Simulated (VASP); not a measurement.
# K3GaCl6 (Fm-3m) in VASP: single point with r2SCAN

Aim: the single point of K3GaCl6 with r2SCAN.

Everything below comes from runs of VASP 6.6.1. Logs are shortened: lines on timing, memory, paths and dates and some standing lists are left out, and cuts for length are marked.

**1. The cell of the first run**

Symmetry: Fm-3m, No. 225, cubic system. Conventional cell: a = 9.821 Å, b = 9.821 Å, c = 9.821 Å, α = 90.00°, β = 90.00°, γ = 90.00°. K (site symmetry -43m) has 12 Cl at 3.49 Å and 4 K at 4.25 Å and 4 Ga at 4.25 Å within 4.6 Å. K (site symmetry m-3m) has 6 Cl at 2.85 Å within 3.8 Å. Ga (site symmetry m-3m) has 6 Cl at 2.06 Å within 2.7 Å. Within 2.7 Å of Cl (site symmetry 4mm) lie 1 Ga at 2.06 Å.

**2. Single point, r2SCAN**

The input, POSCAR:

```
K3GaCl6
1.0
    0.0000000000      4.9107350000      4.9107350000
    4.9107350000      0.0000000000      4.9107350000
    4.9107350000      4.9107350000      0.0000000000
K Ga Cl
3 1 6
Direct
    0.2500000000      0.2500000000      0.2500000000
    0.7500000000      0.7500000000      0.7500000000
    0.0000000000      0.0000000000      0.0000000000
    0.5000000000      0.5000000000      0.5000000000
    0.7098000000      0.2902000000      0.2902000000
    0.2902000000      0.7098000000      0.2902000000
    0.2902000000      0.7098000000      0.7098000000
    0.7098000000      0.2902000000      0.7098000000
    0.2902000000      0.2902000000      0.7098000000
    0.7098000000      0.7098000000      0.2902000000
```

The input, INCAR.step1:

```
  ALGO = Normal
  EDIFF = 1E-5
  ENCUT = 550
  GGA = PE
  GGA_COMPAT = False
  ISMEAR = -1
  LASPH = True
  LCHARG = False
  LREAL = False
  LWAVE = True
  NBANDS = 52
  NELM = 120
  PREC = Accurate
  SIGMA = 0.1
```

The input, INCAR.step2:

```
  ALGO = Normal
  EDIFF = 1E-6
  ENCUT = 550
  GGA_COMPAT = False
  ISIF = 2
  ISMEAR = -1
  ISTART = 1
  LASPH = True
  LCHARG = True
  LELF = True
  LMIXTAU = True
  LREAL = False
  LVHAR = True
  LWAVE = False
  METAGGA = R2SCAN
  NBANDS = 52
  NELM = 120
  PREC = Accurate
  SIGMA = 0.1
```

The input, KPOINTS:

```
k-points
0
Gamma
  5 5 5
```

Potentials or basis: VASP PAW PBE potentials, release 64 (K_sv, Ga_d, Cl).

Command:

```console
$ cat potpaw_PBE.64/K_sv/POTCAR potpaw_PBE.64/Ga_d/POTCAR potpaw_PBE.64/Cl/POTCAR > POTCAR
$ cp INCAR.step1 INCAR
$ mpirun -np 1 vasp_std > vasp.out
$ cp INCAR.step2 INCAR
$ mpirun -np 1 vasp_std > vasp.out
```

OUTCAR:

```text
EDIFF = 1E-6
   ENCUT = 550
   ISIF = 2
   ISMEAR = -1
   ISTART = 1
   LASPH = True
   LREAL = False
   METAGGA = R2SCAN
   NELM = 120
   PREC = Accurate

 ion  position               nearest neighbor table
   1  0.250  0.250  0.250-
   2  0.750  0.750  0.750-
   3  0.000  0.000  0.000-   5 2.85   6 2.85   7 2.85   8 2.85   9 2.85  10 2.85
   4  0.500  0.500  0.500-   5 2.06   6 2.06   7 2.06   8 2.06   9 2.06  10 2.06
   5  0.710  0.290  0.290-   4 2.06   3 2.85
   6  0.290  0.710  0.290-   4 2.06   3 2.85
   7  0.290  0.710  0.710-   4 2.06   3 2.85
   8  0.710  0.290  0.710-   4 2.06   3 2.85
   9  0.290  0.290  0.710-   4 2.06   3 2.85
  10  0.710  0.710  0.290-   4 2.06   3 2.85

  LATTYP: Found a face centered cubic cell.
 ALAT       =     9.8214700000

  Lattice vectors:

 A1 = (   0.0000000000,   4.9107350000,   4.9107350000)
 A2 = (   4.9107350000,   0.0000000000,   4.9107350000)
 A3 = (   4.9107350000,   4.9107350000,   0.0000000000)

Analysis of symmetry for initial positions (statically):
=====================================================================
 Subroutine PRICEL returns:
 Original cell was already a primitive cell.

 Routine SETGRP: Setting up the symmetry group for a
 face centered cubic supercell.

 Subroutine GETGRP returns: Found 48 space group operations
 (whereof 48 operations were pure point group operations)
 out of a pool of 48 trial point group operations.

The static configuration has the point symmetry O_h .

Analysis of symmetry for dynamics (positions and initial velocities):
=====================================================================
 Subroutine PRICEL returns:
 Original cell was already a primitive cell.

 Routine SETGRP: Setting up the symmetry group for a
 face centered cubic supercell.

 Subroutine GETGRP returns: Found 48 space group operations
 (whereof 48 operations were pure point group operations)
 out of a pool of 48 trial point group operations.

The dynamic configuration has the point symmetry O_h .

 Subroutine INISYM returns: Found 48 space group operations
 (whereof 48 operations are pure point group operations),
 and found     1 'primitive' translations

----------------------------------------------------------------------------------------

                                     Primitive cell

  volume of cell :     236.8479

  direct lattice vectors                    reciprocal lattice vectors
     0.000000000  4.910735000  4.910735000    -0.101817752  0.101817752  0.101817752
     4.910735000  0.000000000  4.910735000     0.101817752 -0.101817752  0.101817752
     4.910735000  4.910735000  0.000000000     0.101817752  0.101817752 -0.101817752

  length of vectors
     6.944828038  6.944828038  6.944828038     0.176353520  0.176353520  0.176353520

  position of ions in fractional coordinates (direct lattice)
     0.250000000  0.250000000  0.250000000
     0.750000000  0.750000000  0.750000000
     0.000000000  0.000000000  0.000000000
     0.500000000  0.500000000  0.500000000
     0.709800000  0.290200000  0.290200000
     0.290200000  0.709800000  0.290200000
     0.290200000  0.709800000  0.709800000
     0.709800000  0.290200000  0.709800000
     0.290200000  0.290200000  0.709800000
     0.709800000  0.709800000  0.290200000

  ion indices of the primitive-cell ions
   primitive index   ion index
                 1           1
                 2           2
                 3           3
                 4           4
                 5           5
                 6           6
                 7           7
                 8           8
                 9           9
                10          10

----------------------------------------------------------------------------------------

 KPOINTS: k-points

Automatic generation of k-mesh.
 Grid dimensions read from file:
 generate k-points for:    5    5    5

 Generating k-lattice:

  Cartesian coordinates                     Fractional coordinates (reciprocal lattice)
    -0.020363550  0.020363550  0.020363550     0.200000000  0.000000000  0.000000000
     0.020363550 -0.020363550  0.020363550     0.000000000  0.200000000  0.000000000
     0.020363550  0.020363550 -0.020363550     0.000000000  0.000000000  0.200000000

  Length of vectors
     0.035270704  0.035270704  0.035270704

  Shift w.r.t. Gamma in fractional coordinates (k-lattice)
     0.000000000  0.000000000  0.000000000

 Subroutine IBZKPT returns following result:
 ===========================================

 Found     10 irreducible k-points:

 Following reciprocal coordinates:
            Coordinates               Weight
  0.000000  0.000000  0.000000      1.000000
  0.200000  0.000000  0.000000      8.000000
  0.400000  0.000000  0.000000      8.000000
  0.200000  0.200000  0.000000      6.000000
  0.400000  0.200000  0.000000     24.000000
 -0.400000  0.200000  0.000000     24.000000
 -0.200000  0.200000  0.000000     12.000000
  0.400000  0.400000  0.000000      6.000000
 -0.400000  0.400000  0.000000     12.000000
 -0.400000  0.400000  0.200000     24.000000
   k-points           NKPTS =     10   k-points in BZ     NKDIM =     10   number of bands    NBANDS=     52
   number of dos      NEDOS =    301   number of ions     NIONS =     10
   total plane-waves  NPLWV = 157464
   dimension x,y,z NGX =    54 NGY =   54 NGZ =   54
   dimension x,y,z NGXF=   108 NGYF=  108 NGZF=  108
   ions per type =               3   1   6
   NGX,Y,Z   is equivalent  to a cutoff of  12.93, 12.93, 12.93 a.u.
   NGXF,Y,Z  is equivalent  to a cutoff of  25.85, 25.85, 25.85 a.u.
 SYSTEM =  unknown system
   PREC   = accura    normal or accurate (medium, high low for compatibility)
   ISTART =      1    job   : 0-new  1-cont  2-samecut
   ICHARG =      0    charge: 1-file 2-atom 10-const
   ISPIN  =      1    spin polarized calculation?
   LNONCOLLINEAR =      F non collinear calculations
   LSORBIT =      F    spin-orbit coupling
   LASPH  =      T    aspherical Exc in radial PAW
   ENCUT  =  550.0 eV  40.42 Ry    6.36 a.u.  13.28 13.28 13.28*2*pi/ulx,y,z
   NELM   =    120;   NELMIN=  2; NELMDL=  0     # of ELM steps
   EDIFF  = 0.1E-05   stopping-criterion for ELM
   LREAL  =      F    real-space projection
   EDIFFG = 0.1E-04   stopping-criterion for IOM
   NSW    =      0    number of steps for IOM
   IBRION =     -1    ionic relax: 0-MD 1-quasi-New 2-CG
   NFREE  =      0    steps in history (QN), initial steepest desc. (CG)
   ISIF   =      2    stress and relaxation
   ISYM   =      2    0-nonsym 1-usesym 2-fastsym
   POTIM  = 0.5000    time-step for ionic-motion
   TEBEG  =    0.0;   TEEND  =   0.0 temperature during run
   PSTRESS=    0.0 pullay stress
   NELECT =      82.0000    total number of electrons
   NUPDOWN=      -1.0000    fix difference up-down
   EMIN   =  10.00;   EMAX   =-10.00  energy-range for DOS
   EFERMI =   0.00;   METHOD = LEGACY
   ISMEAR =    -1;   SIGMA  =   0.10  broadening in eV -4-tet -1-fermi 0-gaus
   EFERMI_NEDOS =   21; number of points for ismear=-14 and -15
   IALGO  =     38    algorithm
   IMIX   =      4    mixing-type and parameters
     AMIX     =   0.40;   BMIX     =  1.00
     AMIX_MAG =   1.60;   BMIX_MAG =  1.00
  volume/ion in A,a.u.               =      23.68       159.83
  Fermi-wavevector in a.u.,A,eV,Ry     =   1.149537  2.172310 17.979219  1.321435
  Thomas-Fermi vector in A             =   2.286206
   LORBIT       =      0    0 simple, 1 ext, 2 COOP (PROOUT), +10 PAW based schemes
   METAGGA = R2SCAN    functional components
   LHFCALC =     F    Hartree Fock is set to
   AEXX    =    0.0000 exact exchange contribution
   IVDW    =     0    specifies the selected vdW correction
   LEPSILON=     F    determine dielectric tensor
   LRPA    =     F    only Hartree local field effects (RPA)
 non-spin polarized calculation
  energy-cutoff  :      550.00
  volume of cell :      236.85
 maximum number of plane-waves:      6970
 NGX is ok and might be reduce to    54
   NGX = 27   NGY = 27   NGZ = 27

 number of electron      81.9999992 magnetization

 Free energy of the ion-electron system (eV)
  ---------------------------------------------------
  ext. energy  EPLUGINS =         0.00000000
  ---------------------------------------------------
  free energy    TOTEN  =       -79.49889030 eV

  energy without entropy =      -79.49889030  energy(sigma->0) =      -79.49889030

 E-fermi :   2.8663     XC(G=0):  -9.1121

 val. band max:        0.5473004314   @ k =   0.0000   0.0000   0.0000
 cond. band min:       6.2155967471   @ k =   0.0000   0.0000   0.0000
 fundamental gap:      5.6682963157
 Fermi energy:         2.8662537786

 k-point     1 :       0.0000    0.0000    0.0000
  band No.  band energies     occupation
      1     -29.1137      2.00000
      2     -29.1112      2.00000
      3     -28.3937      2.00000
      4     -15.9129      2.00000
      5     -14.7479      2.00000
      6     -14.7479      2.00000
[... 44 lines left out ...]
     51       8.6056      0.00000
     52       8.6056      0.00000

 k-point     2 :       0.2000    0.0000    0.0000
  band No.  band energies     occupation
      1     -29.1134      2.00000
      2     -29.1114      2.00000
      3     -28.3937      2.00000
      4     -15.9135      2.00000
      5     -14.7597      2.00000
      6     -14.7597      2.00000
[... 44 lines left out ...]
     51       8.9040      0.00000
     52       8.9040      0.00000
[... 383 lines left out ...]
     51       9.3896      0.00000
     52       9.4657      0.00000

 k-point    10 :      -0.4000    0.4000    0.2000
  band No.  band energies     occupation
      1     -29.1126      2.00000
      2     -29.1122      2.00000
      3     -28.3938      2.00000
      4     -15.8974      2.00000
      5     -14.7743      2.00000
      6     -14.7630      2.00000
[... 44 lines left out ...]
     51       9.3867      0.00000
     52       9.5873      0.00000

------------------------ aborting loop because EDIFF is reached ----------------------------------------

  FORCE on cell =-STRESS in cart. coord.  units (eV):
  Direction    XX          YY          ZZ          XY          YZ          ZX
  --------------------------------------------------------------------------------------
  -------------------------------------------------------------------------------------
  Total       26.9098524     26.9098524     26.9098524      0.0000000     -0.0000000      0.0000000
  in kB      182.0339558    182.0339558    182.0339558      0.0000000     -0.0000000      0.0000000
  external PRESSURE =     182.0339558 kB  Pullay stress =       0.0000000 kB

 VOLUME and BASIS-vectors are now :
 -----------------------------------------------------------------------------
  energy-cutoff  :      550.00
  volume of cell :      236.85
      direct lattice vectors                 reciprocal lattice vectors
     0.000000000  4.910735000  4.910735000    -0.101817752  0.101817752  0.101817752
     4.910735000  0.000000000  4.910735000     0.101817752 -0.101817752  0.101817752
     4.910735000  4.910735000  0.000000000     0.101817752  0.101817752 -0.101817752

 POSITION                                       TOTAL-FORCE (eV/Angst)
 -----------------------------------------------------------------------------------
      2.45537      2.45537      2.45537         0.000000     -0.000000     -0.000000
      7.36610      7.36610      7.36610        -0.000000      0.000000      0.000000
      0.00000      0.00000      0.00000         0.000000      0.000000      0.000000
      4.91073      4.91073      4.91073         0.000000      0.000000     -0.000000
      2.85019      4.91073      4.91073        -5.942010      0.000000      0.000000
      4.91073      2.85019      4.91073         0.000000     -5.942010      0.000000
      6.97128      4.91073      4.91073         5.942010      0.000000      0.000000
      4.91073      6.97128      4.91073         0.000000      5.942010      0.000000
      4.91073      4.91073      2.85019         0.000000      0.000000     -5.942010
      4.91073      4.91073      6.97128         0.000000      0.000000      5.942010
 -----------------------------------------------------------------------------------
    total drift:                                0.000000      0.000000     -0.000000

  FREE ENERGIE OF THE ION-ELECTRON SYSTEM (eV)
  ---------------------------------------------------
  free  energy   TOTEN  =       -79.4988902965 eV

  energy  without entropy=      -79.4988902963  energy(sigma->0) =      -79.49889030
```

Wall time 10 min (1 thread of Intel Xeon Platinum 8375C at 2.90GHz (Ice Lake), shared host); peak memory 0.5 GiB.

What came out:

| Quantity | Value |
| --- | --- |
| Free energy | -79.4989 eV |
| Pressure | 18.2 GPa |
| Largest force | 5.942 eV/Å |
| Band gap on the k mesh | 5.67 eV |

Forces in eV/Å, atoms in the order of the input:
```
K    0.000  0.000  0.000
K    0.000  0.000  0.000
K    0.000  0.000  0.000
Ga   0.000  0.000  0.000
Cl  -5.942  0.000  0.000
Cl   0.000 -5.942  0.000
Cl   5.942  0.000  0.000
Cl   0.000  5.942  0.000
Cl   0.000  0.000 -5.942
Cl   0.000  0.000  5.942
```

Caveat: the cell stands under pressure; the PAW data sets were made with another functional, which shifts forces and pressure a little; an odd mesh through Γ misses points on the zone boundary, where band edges can lie.
